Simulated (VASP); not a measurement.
Consider the following.

```
Sr
1.0
    0.00000     2.14899     2.14899
    2.14899     0.00000     2.14899
    2.14899     2.14899     0.00000
Sr
1
Cartesian
  0.00000   0.00000   0.00000
```

Calculation: PBEsol GGA, VASP's PBE PAW potentials (set 64) (plane waves; VASP). Run with 500 eV cut-off, 15×15×15 Γ-centred mesh, first-order Methfessel-Paxton smearing of 0.10 eV, potentials Sr_sv.

Task: The ions, cell shape and volume at an external pressure of 45.0 GPa are relaxed. What does this cell relax into?

Result: 
```
Sr
1.0
    0.00000     2.14579     2.14579
    2.14579     0.00000     2.14579
    2.14579     2.14579     0.00000
Sr
1
Cartesian
  0.00000   0.00000   0.00000
```
Space group Fm-3m (225), at a tolerance of 0.03 Å.

Task: How do energy and volume change from the first to the last step?

Result: The energy (σ→0) changes by +24.7 meV/atom and the volume by -0.4 %, in 3 ionic steps.

```csv
step,E(σ→0) (eV),max force (eV/Å),pressure (GPa),volume (Å³)
1,0.6118,0.000,44.57,19.85
2,0.6548,0.000,45.34,19.70
3,0.6365,0.000,45.00,19.76
```

The crystal is Sr in the fcc structure, which is its stable phase only at low pressure, so at 45 GPa this cell is hypothetical. This run relaxes it under an external pressure of 45 GPa. Symmetry was kept, so distortions that lower it aren't found.
